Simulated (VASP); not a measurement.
# LaCo2 (Fd-3m) in VASP: single point with r2SCAN

Aim: the single point of LaCo2 with r2SCAN.

All numbers are computed with VASP 6.6.1; they aren't measurements. Logs are shortened: lines on timing, memory, paths and dates and some standing lists are left out, and cuts for length are marked.

## (1) The cell of the first run

Symmetry: Fd-3m, No. 227, cubic system. Conventional cell: a = 7.399 Å, b = 7.399 Å, c = 7.399 Å, α = 90.00°, β = 90.00°, γ = 90.00°. La (site symmetry -43m) has 12 Co at 3.07 Å and 4 La at 3.20 Å within 4.0 Å. Co (site symmetry -3m) has 6 Co at 2.62 Å and 6 La at 3.07 Å within 3.5 Å.

## (2) Single point, r2SCAN

Contents of POSCAR:

```
LaCo2
1.0
    0.0000000000      3.6994220000      3.6994220000
    3.6994220000      0.0000000000      3.6994220000
    3.6994220000      3.6994220000      0.0000000000
La Co
2 4
Direct
    0.0000000000      0.0000000000      0.0000000000
    0.2500000000      0.2500000000      0.2500000000
    0.6250000000      0.6250000000      0.6250000000
    0.1250000000      0.6250000000      0.6250000000
    0.6250000000      0.6250000000      0.1250000000
    0.6250000000      0.1250000000      0.6250000000
```

Contents of INCAR.step1:

```
PREC = Accurate
ENCUT = 660
ISMEAR = -1
SIGMA = 0.0207
LREAL = False
LASPH = True
NELM = 200
NBANDS = 38
GGA = PE
ALGO = Normal
EDIFF = 1E-5
LWAVE = True
LCHARG = False
GGA_COMPAT = False
LMAXMIX = 6
```

Contents of INCAR.step2:

```
PREC = Accurate
ENCUT = 660
EDIFF = 1E-6
ISMEAR = -1
SIGMA = 0.0207
LREAL = False
LASPH = True
NELM = 200
ALGO = Normal
ISIF = 2
LWAVE = False
LCHARG = False
METAGGA = R2SCAN
LMIXTAU = True
NBANDS = 38
ISTART = 1
GGA_COMPAT = False
LMAXMIX = 6
```

Contents of KPOINTS:

```
Automatic mesh
0
Gamma
  8 8 8
```

Potentials or basis: VASP PAW PBE potentials, release 64 (La, Co).

Command:

```
> cat potpaw_PBE.64/La/POTCAR potpaw_PBE.64/Co/POTCAR > POTCAR
> cp INCAR.step1 INCAR
> mpirun -np 1 vasp_std > vasp.out
> cp INCAR.step2 INCAR
> mpirun -np 1 vasp_std > vasp.out
```

OUTCAR:

```text
PREC = Accurate
   ENCUT = 660
   EDIFF = 1E-6
   ISMEAR = -1
   LREAL = False
   LASPH = True
   NELM = 200
   ISIF = 2
   METAGGA = R2SCAN
   ISTART = 1

 ion  position               nearest neighbor table
   1  0.000  0.000  0.000-   5 3.07   6 3.07   4 3.07   5 3.07   3 3.07   3 3.07   4 3.07   6 3.07
                             3 3.07   4 3.07   5 3.07   6 3.07   2 3.20   2 3.20   2 3.20   2 3.20
   2  0.250  0.250  0.250-   4 3.07   5 3.07   5 3.07   6 3.07   6 3.07   3 3.07   3 3.07   4 3.07
                             4 3.07   5 3.07   6 3.07   3 3.07   1 3.20   1 3.20   1 3.20   1 3.20
   3  0.625  0.625  0.625-   4 2.62   5 2.62   6 2.62   5 2.62   6 2.62   4 2.62   1 3.07   2 3.07
                             1 3.07   2 3.07   1 3.07   2 3.07
   4  0.125  0.625  0.625-   3 2.62   5 2.62   6 2.62   3 2.62   5 2.62   6 2.62   2 3.07   1 3.07
                             2 3.07   1 3.07   1 3.07   2 3.07
   5  0.625  0.625  0.125-   3 2.62   3 2.62   4 2.62   6 2.62   6 2.62   4 2.62   1 3.07   2 3.07
                             1 3.07   2 3.07   1 3.07   2 3.07
   6  0.625  0.125  0.625-   3 2.62   5 2.62   3 2.62   4 2.62   5 2.62   4 2.62   1 3.07   2 3.07
                             2 3.07   1 3.07   1 3.07   2 3.07

  LATTYP: Found a face centered cubic cell.
 ALAT       =     7.3988440000

  Lattice vectors:

 A1 = (   0.0000000000,   3.6994220000,   3.6994220000)
 A2 = (   3.6994220000,   0.0000000000,   3.6994220000)
 A3 = (   3.6994220000,   3.6994220000,   0.0000000000)

Analysis of symmetry for initial positions (statically):
=====================================================================
 Subroutine PRICEL returns:
 Original cell was already a primitive cell.

 Routine SETGRP: Setting up the symmetry group for a
 face centered cubic supercell.

 Subroutine GETGRP returns: Found 48 space group operations
 (whereof 24 operations were pure point group operations)
 out of a pool of 48 trial point group operations.

The static configuration has the point symmetry T_d .
 The point group associated with its full space group is O_h .

Analysis of symmetry for dynamics (positions and initial velocities):
=====================================================================
 Subroutine PRICEL returns:
 Original cell was already a primitive cell.

 Routine SETGRP: Setting up the symmetry group for a
 face centered cubic supercell.

 Subroutine GETGRP returns: Found 48 space group operations
 (whereof 24 operations were pure point group operations)
 out of a pool of 48 trial point group operations.

The dynamic configuration has the point symmetry T_d .
 The point group associated with its full space group is O_h .

 Subroutine INISYM returns: Found 48 space group operations
 (whereof 24 operations are pure point group operations),
 and found     1 'primitive' translations

----------------------------------------------------------------------------------------

                                     Primitive cell

  volume of cell :     101.2585

  direct lattice vectors                    reciprocal lattice vectors
     0.000000000  3.699422000  3.699422000    -0.135156249  0.135156249  0.135156249
     3.699422000  0.000000000  3.699422000     0.135156249 -0.135156249  0.135156249
     3.699422000  3.699422000  0.000000000     0.135156249  0.135156249 -0.135156249

  length of vectors
     5.231772765  5.231772765  5.231772765     0.234097490  0.234097490  0.234097490

  position of ions in fractional coordinates (direct lattice)
     0.000000000  0.000000000  0.000000000
     0.250000000  0.250000000  0.250000000
     0.625000000  0.625000000  0.625000000
     0.125000000  0.625000000  0.625000000
     0.625000000  0.625000000  0.125000000
     0.625000000  0.125000000  0.625000000

  ion indices of the primitive-cell ions
   primitive index   ion index
                 1           1
                 2           2
                 3           3
                 4           4
                 5           5
                 6           6

----------------------------------------------------------------------------------------

 KPOINTS: Automatic mesh

Automatic generation of k-mesh.
 Grid dimensions read from file:
 generate k-points for:    8    8    8

 Generating k-lattice:

  Cartesian coordinates                     Fractional coordinates (reciprocal lattice)
    -0.016894531  0.016894531  0.016894531     0.125000000  0.000000000  0.000000000
     0.016894531 -0.016894531  0.016894531     0.000000000  0.125000000  0.000000000
     0.016894531  0.016894531 -0.016894531     0.000000000  0.000000000  0.125000000

  Length of vectors
     0.029262186  0.029262186  0.029262186

  Shift w.r.t. Gamma in fractional coordinates (k-lattice)
     0.000000000  0.000000000  0.000000000

 Subroutine IBZKPT returns following result:
 ===========================================

 Found     29 irreducible k-points:

 Following reciprocal coordinates:
            Coordinates               Weight
  0.000000  0.000000  0.000000      1.000000
  0.125000  0.000000  0.000000      8.000000
  0.250000  0.000000  0.000000      8.000000
  0.375000  0.000000  0.000000      8.000000
  0.500000  0.000000  0.000000      4.000000
  0.125000  0.125000  0.000000      6.000000
[... 16 lines left out ...]
  0.500000  0.250000  0.125000     48.000000
 -0.375000  0.250000  0.125000     24.000000
 [... further k-points ...]
   k-points           NKPTS =     29   k-points in BZ     NKDIM =     29   number of bands    NBANDS=     38
   number of dos      NEDOS =    301   number of ions     NIONS =      6
   total plane-waves  NPLWV = 110592
   dimension x,y,z NGX =    48 NGY =   48 NGZ =   48
   dimension x,y,z NGXF=    96 NGYF=   96 NGZF=   96
   ions per type =               2   4
   NGX,Y,Z   is equivalent  to a cutoff of  15.25, 15.25, 15.25 a.u.
   NGXF,Y,Z  is equivalent  to a cutoff of  30.51, 30.51, 30.51 a.u.
 SYSTEM =  unknown system
   PREC   = accura    normal or accurate (medium, high low for compatibility)
   ISTART =      1    job   : 0-new  1-cont  2-samecut
   ICHARG =      0    charge: 1-file 2-atom 10-const
   ISPIN  =      1    spin polarized calculation?
   LNONCOLLINEAR =      F non collinear calculations
   LSORBIT =      F    spin-orbit coupling
   LASPH  =      T    aspherical Exc in radial PAW
   ENCUT  =  660.0 eV  48.51 Ry    6.96 a.u.  10.96 10.96 10.96*2*pi/ulx,y,z
   NELM   =    200;   NELMIN=  2; NELMDL=  0     # of ELM steps
   EDIFF  = 0.1E-05   stopping-criterion for ELM
   LREAL  =      F    real-space projection
   EDIFFG = 0.1E-04   stopping-criterion for IOM
   NSW    =      0    number of steps for IOM
   IBRION =     -1    ionic relax: 0-MD 1-quasi-New 2-CG
   NFREE  =      0    steps in history (QN), initial steepest desc. (CG)
   ISIF   =      2    stress and relaxation
   ISYM   =      2    0-nonsym 1-usesym 2-fastsym
   POTIM  = 0.5000    time-step for ionic-motion
   TEBEG  =    0.0;   TEEND  =   0.0 temperature during run
   PSTRESS=    0.0 pullay stress
   NELECT =      58.0000    total number of electrons
   NUPDOWN=      -1.0000    fix difference up-down
   EMIN   =  10.00;   EMAX   =-10.00  energy-range for DOS
   EFERMI =   0.00;   METHOD = LEGACY
   ISMEAR =    -1;   SIGMA  =   0.02  broadening in eV -4-tet -1-fermi 0-gaus
   EFERMI_NEDOS =   21; number of points for ismear=-14 and -15
   IALGO  =     38    algorithm
   IMIX   =      4    mixing-type and parameters
     AMIX     =   0.40;   BMIX     =  1.00
     AMIX_MAG =   1.60;   BMIX_MAG =  1.00
  volume/ion in A,a.u.               =      16.88       113.89
  Fermi-wavevector in a.u.,A,eV,Ry     =   1.359587  2.569247 25.150048  1.848476
  Thomas-Fermi vector in A             =   2.486322
   LORBIT       =      0    0 simple, 1 ext, 2 COOP (PROOUT), +10 PAW based schemes
   METAGGA = R2SCAN    functional components
   LHFCALC =     F    Hartree Fock is set to
   AEXX    =    0.0000 exact exchange contribution
   IVDW    =     0    specifies the selected vdW correction
   LEPSILON=     F    determine dielectric tensor
   LRPA    =     F    only Hartree local field effects (RPA)
 non-spin polarized calculation
  energy-cutoff  :      660.00
  volume of cell :      101.26
 maximum number of plane-waves:      3928
 NGX is ok and might be reduce to    48
   NGX = 21   NGY = 21   NGZ = 21

 number of electron      58.0000006 magnetization

 Free energy of the ion-electron system (eV)
  ---------------------------------------------------
  ext. energy  EPLUGINS =         0.00000000
  ---------------------------------------------------
  free energy    TOTEN  =      -111.11532064 eV

  energy without entropy =     -111.11130214  energy(sigma->0) =     -111.11331139

 E-fermi :   9.9540     XC(G=0): -12.7652

 val. band max:        9.9209987722   @ k =  -0.2500   0.5000   0.2500
 cond. band min:       9.9738455919   @ k =   0.2500   0.2500   0.0000
 fundamental gap:      0.0528468197
 Fermi energy:         9.9540455057

 k-point     1 :       0.0000    0.0000    0.0000
  band No.  band energies     occupation
      1     -23.4505      2.00000
      2     -22.7186      2.00000
      3      -7.2453      2.00000
      4      -7.2453      2.00000
      5      -7.2453      2.00000
      6      -6.0633      2.00000
[... 30 lines left out ...]
     37      12.4756      0.00000
     38      12.4756      0.00000

 k-point     2 :       0.1250    0.0000    0.0000
  band No.  band energies     occupation
      1     -23.4306      2.00000
      2     -22.7407      2.00000
      3      -7.2713      2.00000
      4      -7.2713      2.00000
      5      -7.2530      2.00000
      6      -6.0634      2.00000
[... 30 lines left out ...]
     37      12.4231      0.00000
     38      12.8266      0.00000

 k-point     3 :       0.2500    0.0000    0.0000
  band No.  band energies     occupation
      1     -23.3764      2.00000
      2     -22.7999      2.00000
      3      -7.3287      2.00000
      4      -7.3287      2.00000
      5      -7.2903      2.00000
      6      -6.0361      2.00000
[... 30 lines left out ...]
     37      12.4692      0.00000
     38      12.8719      0.00000

 k-point     4 :       0.3750    0.0000    0.0000
  band No.  band energies     occupation
      1     -23.3084      2.00000
      2     -22.8730      2.00000
      3      -7.3801      2.00000
      4      -7.3801      2.00000
      5      -7.3498      2.00000
      6      -5.9749      2.00000
[... 30 lines left out ...]
     37      12.6506      0.00000
     38      12.8445      0.00000
[... 703 lines left out ...]
      4      -7.4057      2.00000
      5      -7.0921      2.00000
      6      -6.2349      2.00000
[... 30 lines left out ...]
     37      12.5104      0.00000
     38      12.8734      0.00000

 k-point    23 :       0.5000    0.2500    0.1250
  band No.  band energies     occupation
      1     -23.2596      2.00000
      2     -22.9244      2.00000
      3      -7.5833      2.00000
      4      -7.4534      2.00000
      5      -7.0414      2.00000
      6      -6.2648      2.00000
[... 30 lines left out ...]
     37      12.7216      0.00000
     38      12.8444      0.00000

 k-point    24 :      -0.3750    0.2500    0.1250
  band No.  band energies     occupation
      1     -23.2206      2.00000
      2     -22.9650      2.00000
      3      -7.6181      2.00000
      4      -7.4747      2.00000
      5      -7.0250      2.00000
      6      -6.2689      2.00000
[... 30 lines left out ...]
     37      12.7036      0.00000
     38      12.7302      0.00000

 [... further k-points ...]

------------------------ aborting loop because EDIFF is reached ----------------------------------------

  FORCE on cell =-STRESS in cart. coord.  units (eV):
  Direction    XX          YY          ZZ          XY          YZ          ZX
  --------------------------------------------------------------------------------------
  -------------------------------------------------------------------------------------
  Total       -5.4572410     -5.4572410     -5.4572410      0.0000000     -0.0000000     -0.0000000
  in kB      -86.3479625    -86.3479625    -86.3479625      0.0000000     -0.0000000     -0.0000000
  external PRESSURE =     -86.3479625 kB  Pullay stress =       0.0000000 kB

 VOLUME and BASIS-vectors are now :
 -----------------------------------------------------------------------------
  energy-cutoff  :      660.00
  volume of cell :      101.26
      direct lattice vectors                 reciprocal lattice vectors
     0.000000000  3.699422000  3.699422000    -0.135156249  0.135156249  0.135156249
     3.699422000  0.000000000  3.699422000     0.135156249 -0.135156249  0.135156249
     3.699422000  3.699422000  0.000000000     0.135156249  0.135156249 -0.135156249

 POSITION                                       TOTAL-FORCE (eV/Angst)
 -----------------------------------------------------------------------------------
      0.00000      0.00000      0.00000        -0.000000     -0.000000     -0.000000
      1.84971      1.84971      1.84971         0.000000      0.000000      0.000000
      4.62428      4.62428      4.62428        -0.000000     -0.000000     -0.000000
      4.62428      2.77457      2.77457        -0.000000     -0.000000     -0.000000
      2.77457      2.77457      4.62428        -0.000000     -0.000000     -0.000000
      2.77457      4.62428      2.77457        -0.000000     -0.000000     -0.000000
 -----------------------------------------------------------------------------------
    total drift:                                0.000000      0.000000      0.000000

  FREE ENERGIE OF THE ION-ELECTRON SYSTEM (eV)
  ---------------------------------------------------
  free  energy   TOTEN  =      -111.1153206353 eV

  energy  without entropy=     -111.1113021438  energy(sigma->0) =     -111.11331139
```

It took 39 min on 1 thread of Intel Xeon 8259CL, shared host; peak memory 0.46 GiB.

What came out:

| Quantity | Value |
| --- | --- |
| Free energy | -111.1153 eV |
| Pressure | -8.6 GPa |
| Band gap on the k mesh | zero (bands 29 and 30 overlap by 0.92 eV) |

Caveat: the cell stands under tension; the PAW data sets were made with another functional, which shifts forces and pressure a little; spin-orbit coupling is left out, which moves the levels of the heavy elements; the run has no spin polarisation. Spin polarisation is off, so any magnetic state and its effect on volume and gap are missing.

The gap in the log of VASP goes by the Fermi energy; the results here count the filled bands.